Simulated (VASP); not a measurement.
Method: PBE GGA, VASP's PBE PAW potentials (set 64) (plane waves; VASP 6.6.1).

Gaps are without spin-orbit coupling.

Order these relaxed crystals by band gap, smallest first: HfS2, P-3m1 (164); MgTe, P6_3mc (186); Li2S, Fm-3m (225); C, Fd-3m (227).

HfS2, P-3m1 (164) (1.25 eV), MgTe, P6_3mc (186) (2.36 eV), Li2S, Fm-3m (225) (3.39 eV), C, Fd-3m (227) (4.12 eV)
